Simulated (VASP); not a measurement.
# H16CO7 in VASP: further runs, part 2 of 2

VASP 6.6.1.

## Step 4: Molecular dynamics, PBE+D3(BJ)

Contents of INCAR:

```
PREC     = Accurate       # precision mode
ENCUT    = 520            # plane-wave cutoff, eV
EDIFF    = 1E-5           # SCF threshold, eV
ISMEAR   = -1             # smearing method
SIGMA    = 0.02           # smearing width, eV
LREAL    = Auto         
LASPH    = T              # aspherical terms in the spheres
NELM     = 60             # most SCF steps
ALGO     = Normal         # electronic algorithm
ISIF     = 2              # what is computed and relaxed
LWAVE    = F              # write WAVECAR
LCHARG   = F              # write CHGCAR
GGA      = PE             # functional
IVDW     = 12             # dispersion correction
IBRION   = 0              # ionic algorithm
NSW      = 40             # ionic steps
POTIM    = 0.5            # step
TEBEG    = 250.0        
TEEND    = 250.0        
ISYM     = 0            
NELMIN   = 4            
RANDOM_SEED= 950898 0 0   
MDALGO   = 3            
LANGEVIN_GAMMA= 50 50 50
```

Contents of KPOINTS:

```
Automatic mesh
0
Gamma
  1 1 1
```

Contents of POSCAR:

```
H16CO7
1.0
    6.2743050000      0.0000000000      0.0000000000
    0.0000000000      6.2743050000      0.0000000000
    0.0000000000      0.0000000000      6.2743050000
O H C
7 16 1
Direct
    0.2749216500      0.4168134100      0.4186987500
    0.7440794300      0.3338540500      0.9537835800
    0.8918207000      0.5835678600      0.2758162200
    0.1052891500      0.2046220700      0.7483236900
    0.6371520200     -0.0522607200      0.1323804000
    0.5610727400      0.7564879300      0.5515872400
    0.3212734300      0.5824420600      0.9643206600
    0.3562369100      0.5490578500      0.4401250800
    0.1215202900      0.4721025100      0.3880032800
    0.6168499700      0.4060886300      0.9053819800
    0.8626694000      0.2889099000      0.8585388300
    0.8421044400      0.4993359500      0.1436017100
    0.9323763100      0.7201170300      0.2029534800
    0.1876363100      0.2917941100      0.6367097500
    0.2098798200      0.2376889300      0.8563404800
    0.5535224700     -0.1352233600      0.0294639500
    0.6427428300      0.0869051500      0.0642684200
    0.5491176200      0.8910282800      0.4705692900
    0.6872407600      0.6941064100      0.4870152600
    0.2407153900      0.8055921800      0.7527991900
    0.2548115500      0.5152976200      1.0816120700
    0.0259342500      0.6732434300      0.8652439000
    0.1683177600      0.8802802900      1.0091958700
    0.1835465600      0.7463252900      0.9014231100
```

Potentials or basis: VASP PAW PBE potentials, release 64 (O, H, C).

Started as:

```console
> cat potpaw_PBE.64/O/POTCAR potpaw_PBE.64/H/POTCAR potpaw_PBE.64/C/POTCAR > POTCAR
> mpirun -np 1 vasp_gam > vasp.out
```

OUTCAR:

```text
PREC = Accurate
   ENCUT = 520
   EDIFF = 1E-5
   ISMEAR = -1
   LREAL = Auto
   LASPH = T
   NELM = 60
   ISIF = 2
   GGA = PE
   IVDW = 12
   IBRION = 0
   NSW = 40
   POTIM = 0.5
   TEBEG = 250.0
   ISYM = 0
   NELMIN = 4
 IVDW          = 12

 ion  position               nearest neighbor table
   1  0.275  0.417  0.419-   8 0.98   9 1.04
   2  0.744  0.334  0.954-  10 0.97  11 1.00
   3  0.892  0.584  0.276-  13 1.00  12 1.03
   4  0.105  0.205  0.748-  15 0.97  14 1.03
   5  0.637  0.948  0.132-  17 0.97  16 0.98
   6  0.561  0.756  0.552-  19 0.97  18 0.99
   7  0.321  0.582  0.964-  21 0.94  24 1.40
   8  0.356  0.549  0.440-   1 0.98
   9  0.122  0.472  0.388-   1 1.04
  10  0.617  0.406  0.905-   2 0.97
  11  0.863  0.289  0.859-   2 1.00
  12  0.842  0.499  0.144-   3 1.03
  13  0.932  0.720  0.203-   3 1.00
[... 8 lines left out ...]
  22  0.026  0.673  0.865-  24 1.11
  23  0.168  0.880  0.009-  24 1.08
  24  0.184  0.746  0.901-  20 1.07  23 1.08  22 1.11   7 1.40

IMPORTANT INFORMATION: All symmetrisations will be switched off!
NOSYMM: (Re-)initialisation of all symmetry stuff for point group C_1.

----------------------------------------------------------------------------------------

                                     Primitive cell

  volume of cell :     247.0000

  direct lattice vectors                    reciprocal lattice vectors
     6.274305000  0.000000000  0.000000000     0.159380202  0.000000000  0.000000000
     0.000000000  6.274305000  0.000000000     0.000000000  0.159380202  0.000000000
     0.000000000  0.000000000  6.274305000     0.000000000  0.000000000  0.159380202

  length of vectors
     6.274305000  6.274305000  6.274305000     0.159380202  0.159380202  0.159380202

  position of ions in fractional coordinates (direct lattice)
     0.274921650  0.416813410  0.418698750
     0.744079430  0.333854050  0.953783580
     0.891820700  0.583567860  0.275816220
     0.105289150  0.204622070  0.748323690
     0.637152020  0.947739280  0.132380400
     0.561072740  0.756487930  0.551587240
[... 16 lines left out ...]
     0.168317760  0.880280290  0.009195870
     0.183546560  0.746325290  0.901423110

  ion indices of the primitive-cell ions
   primitive index   ion index
                 1           1
                 2           2
                 3           3
                 4           4
                 5           5
                 6           6
[... 16 lines left out ...]
                23          23
                24          24

----------------------------------------------------------------------------------------

 KPOINTS: Automatic mesh

Automatic generation of k-mesh.
 Grid dimensions read from file:
 generate k-points for:    1    1    1

 Generating k-lattice:

  Cartesian coordinates                     Fractional coordinates (reciprocal lattice)
     0.159380202  0.000000000  0.000000000     1.000000000  0.000000000  0.000000000
     0.000000000  0.159380202  0.000000000     0.000000000  1.000000000  0.000000000
     0.000000000  0.000000000  0.159380202     0.000000000  0.000000000  1.000000000

  Length of vectors
     0.159380202  0.159380202  0.159380202

  Shift w.r.t. Gamma in fractional coordinates (k-lattice)
     0.000000000  0.000000000  0.000000000

 Subroutine IBZKPT returns following result:
 ===========================================

 Found      1 irreducible k-points:

 Following reciprocal coordinates:
            Coordinates               Weight
  0.000000  0.000000  0.000000      1.000000
   k-points           NKPTS =      1   k-points in BZ     NKDIM =      1   number of bands    NBANDS=     44
   number of dos      NEDOS =    301   number of ions     NIONS =     24
   total plane-waves  NPLWV = 110592
   dimension x,y,z NGX =    48 NGY =   48 NGZ =   48
   dimension x,y,z NGXF=    96 NGYF=   96 NGZF=   96
   ions per type =               7  16   1
   NGX,Y,Z   is equivalent  to a cutoff of  12.72, 12.72, 12.72 a.u.
   NGXF,Y,Z  is equivalent  to a cutoff of  25.44, 25.44, 25.44 a.u.
 SYSTEM =  unknown system
   PREC   = accura    normal or accurate (medium, high low for compatibility)
   ISTART =      0    job   : 0-new  1-cont  2-samecut
   ICHARG =      2    charge: 1-file 2-atom 10-const
   ISPIN  =      1    spin polarized calculation?
   LNONCOLLINEAR =      F non collinear calculations
   LSORBIT =      F    spin-orbit coupling
   LASPH  =      T    aspherical Exc in radial PAW
   ENCUT  =  520.0 eV  38.22 Ry    6.18 a.u.  11.67 11.67 11.67*2*pi/ulx,y,z
   NELM   =     60;   NELMIN=  4; NELMDL= -5     # of ELM steps
   EDIFF  = 0.1E-04   stopping-criterion for ELM
   LREAL  =      T    real-space projection
   EDIFFG = 0.1E-03   stopping-criterion for IOM
   NSW    =     40    number of steps for IOM
   IBRION =      0    ionic relax: 0-MD 1-quasi-New 2-CG
   NFREE  =      0    steps in history (QN), initial steepest desc. (CG)
   ISIF   =      2    stress and relaxation
   ISYM   =      0    0-nonsym 1-usesym 2-fastsym
   POTIM  = 0.5000    time-step for ionic-motion
   TEBEG  =  250.0;   TEEND  = 250.0 temperature during run
   PSTRESS=    0.0 pullay stress
   NELECT =      62.0000    total number of electrons
   NUPDOWN=      -1.0000    fix difference up-down
   EMIN   =  10.00;   EMAX   =-10.00  energy-range for DOS
   EFERMI =   0.00;   METHOD = LEGACY
   ISMEAR =    -1;   SIGMA  =   0.02  broadening in eV -4-tet -1-fermi 0-gaus
   EFERMI_NEDOS =   21; number of points for ismear=-14 and -15
   IALGO  =     38    algorithm
   IMIX   =      4    mixing-type and parameters
     AMIX     =   0.40;   BMIX     =  1.00
     AMIX_MAG =   1.60;   BMIX_MAG =  1.00
  volume/ion in A,a.u.               =      10.29        69.45
  Fermi-wavevector in a.u.,A,eV,Ry     =   1.032697  1.951515 14.510124  1.066464
  Thomas-Fermi vector in A             =   2.166908
   LORBIT       =      0    0 simple, 1 ext, 2 COOP (PROOUT), +10 PAW based schemes
   GGA     = PE    functional components
   LHFCALC =     F    Hartree Fock is set to
   AEXX    =    0.0000 exact exchange contribution
   IVDW    =    12    specifies the selected vdW correction
   LEPSILON=     F    determine dielectric tensor
   LRPA    =     F    only Hartree local field effects (RPA)
 molecular dynamics for ions
 non-spin polarized calculation
  energy-cutoff  :      520.00
  volume of cell :      247.00
 maximum number of plane-waves:      3334
 NGX is ok and might be reduce to    48
   NGX = 23   NGY = 23   NGZ = 23

--------------------------------------- Ionic step        1  -------------------------------------------

 number of electron      62.0000007 magnetization

 Free energy of the ion-electron system (eV)
  ---------------------------------------------------
  ext. energy  EPLUGINS =         0.00000000
  ---------------------------------------------------
  free energy    TOTEN  =      -117.62339139 eV

  energy without entropy =     -117.62339139  energy(sigma->0) =     -117.62339139

------------------------ aborting loop because EDIFF is reached ----------------------------------------

 Edisp (eV)   -0.82079

 E8    (eV) :    -0.1713
[... 197 lines left out ...]
  ENERGY OF THE ELECTRON-ION-THERMOSTAT SYSTEM (eV)
  ---------------------------------------------------
% ion-electron   TOTEN  =      -118.477984  see above
  kinetic energy EKIN   =         0.821277
  kin. lattice  EKIN_LAT=         0.000000  (temperature  264.74 K)
  nose potential ES     =         0.000000
  nose kinetic   EPS    =         0.000000
  ---------------------------------------------------
  total energy   ETOTAL =      -117.656707 eV

[... ionic steps 4 to 37 ...]

--------------------------------------- Ionic step       38  -------------------------------------------

 number of electron      61.9999997 magnetization

------------------------ aborting loop because EDIFF is reached ----------------------------------------
[... 139 lines left out ...]
--------------------------------------- Ionic step       40  -------------------------------------------

 number of electron      61.9999995 magnetization

 Free energy of the ion-electron system (eV)
  ---------------------------------------------------
  ext. energy  EPLUGINS =         0.00000000
  ---------------------------------------------------
  free energy    TOTEN  =      -117.57086870 eV

  energy without entropy =     -117.57086870  energy(sigma->0) =     -117.57086870

 E-fermi :  -3.0624     XC(G=0):  -6.6583

 val. band max:       -3.6075449734   @ k =   0.0000   0.0000   0.0000
 cond. band min:       1.2110010495   @ k =   0.0000   0.0000   0.0000
 fundamental gap:      4.8185460229
 Fermi energy:        -3.0624062112

 k-point     1 :       0.0000    0.0000    0.0000
  band No.  band energies     occupation
      1     -22.8080      2.00000
      2     -22.4247      2.00000
      3     -22.1959      2.00000
      4     -22.0667      2.00000
      5     -22.0314      2.00000
      6     -21.8512      2.00000
[... 35 lines left out ...]
     42       6.9325      0.00000
     43       7.0584      0.00000
 [bands above 43 left out]

------------------------ aborting loop because EDIFF is reached ----------------------------------------

 Edisp (eV)   -0.82449

 E8    (eV) :    -0.1727
[... 53 lines left out ...]
  ENERGY OF THE ELECTRON-ION-THERMOSTAT SYSTEM (eV)
  ---------------------------------------------------
% ion-electron   TOTEN  =      -118.395360  see above
  kinetic energy EKIN   =         0.802365
  kin. lattice  EKIN_LAT=         0.000000  (temperature  258.64 K)
  nose potential ES     =         0.000000
  nose kinetic   EPS    =         0.000000
  ---------------------------------------------------
  total energy   ETOTAL =      -117.592995 eV
```

Run time: 9.7 min. Hardware: 1 thread of Intel Xeon Platinum 8259CL at 2.50GHz (Skylake/Cascade Lake), shared host; peak memory 0.36 GiB.

What came out:

| Item | Value |
| --- | --- |
| Dispersion energy per atom | -0.034 eV |

The path:
```csv
step,potential energy change (eV),largest force (eV/Å),pressure (GPa),volume (Å³),temperature (K)
1,0.0000,1.8917,0.27,247.00,250
2,-0.0293,2.0885,0.07,247.00,260
3,-0.0338,2.3930,-0.15,247.00,265
4,-0.0158,2.6061,-0.31,247.00,258
5,0.0123,2.7252,-0.47,247.00,244
6,0.0335,2.8034,-0.69,247.00,239
7,0.0549,2.9089,-0.98,247.00,239
8,0.0656,2.9761,-1.17,247.00,232
9,0.0832,3.0116,-1.35,247.00,216
10,0.0857,3.0845,-1.44,247.00,210
11,0.0625,3.0447,-1.44,247.00,216
12,0.0129,2.8817,-1.27,247.00,232
13,-0.0280,2.6837,-0.97,247.00,245
14,-0.0332,2.4383,-0.54,247.00,257
15,-0.0094,2.3790,-0.11,247.00,259
16,0.0383,2.7450,0.19,247.00,246
17,0.0883,2.9692,0.43,247.00,223
18,0.1081,3.2415,0.51,247.00,222
19,0.0873,3.4209,0.41,247.00,243
20,0.0553,3.2894,0.24,247.00,262
21,0.0348,2.8584,0.04,247.00,274
22,0.0265,3.5271,-0.23,247.00,274
23,0.0195,4.2534,-0.51,247.00,283
24,0.0095,4.4783,-0.90,247.00,294
25,-0.0121,4.0718,-1.24,247.00,306
26,-0.0454,3.3016,-1.65,247.00,334
27,-0.0820,2.3051,-2.03,247.00,347
28,-0.1111,1.8798,-2.26,247.00,346
29,-0.1201,1.8625,-2.38,247.00,347
30,-0.1168,2.0395,-2.40,247.00,351
31,-0.0996,2.1053,-2.24,247.00,358
32,-0.0712,2.2974,-1.91,247.00,339
33,-0.0363,2.6057,-1.53,247.00,314
34,-0.0061,2.7320,-1.08,247.00,300
35,0.0262,2.9200,-0.60,247.00,286
36,0.0627,3.1633,-0.16,247.00,283
37,0.0934,3.2387,0.34,247.00,279
38,0.1099,3.1697,0.76,247.00,277
39,0.0845,2.9745,0.92,247.00,275
40,0.0488,2.8195,0.89,247.00,259
```

Caveat: the k points lie up to 1.00 Å⁻¹ apart.
